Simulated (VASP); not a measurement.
GaSb (space group F-43m): the measured cell of entry 9008847 of the Crystallography Open Database is

```yaml
crystal:
  lattice:
    - [0.00000, 3.05900, 3.05900]
    - [3.05900, 0.00000, 3.05900]
    - [3.05900, 3.05900, 0.00000]
  atoms:
    - { symbol: Ga, position: [0.00000, 0.00000, 0.00000] }
    - { symbol: Sb, position: [0.25000, 0.25000, 0.25000] }
```

All values below come from r2SCAN+rVV10, VASP's PBE PAW potentials (set 64) (plane waves; VASP 6.6.1). Numerical set-up: 400 eV cut-off, 8×8×8 Γ-centred mesh, tetrahedra with Blöchl corrections, potentials Ga_d Sb.

The calculation is for a static lattice at zero pressure; the measurement, whose temperature isn't given here, holds thermal and zero-point expansion.

Problem. How far does the relaxed conventional cell lie from the measured one?

Solution. 
```
             measured  computed  difference
-----------  --------  --------  ----------
a (Å)           6.118     6.105      -0.2 %
V (Å³/atom)     28.62     28.44      -0.6 %
```

The entry's lattice constant is larger than the accepted room-temperature value for GaSb, by more than the difference in the table. The minus sign therefore doesn't show that this functional makes the GaSb cell too small. Symmetry was kept in the relaxation, so distortions that lower it aren't found.
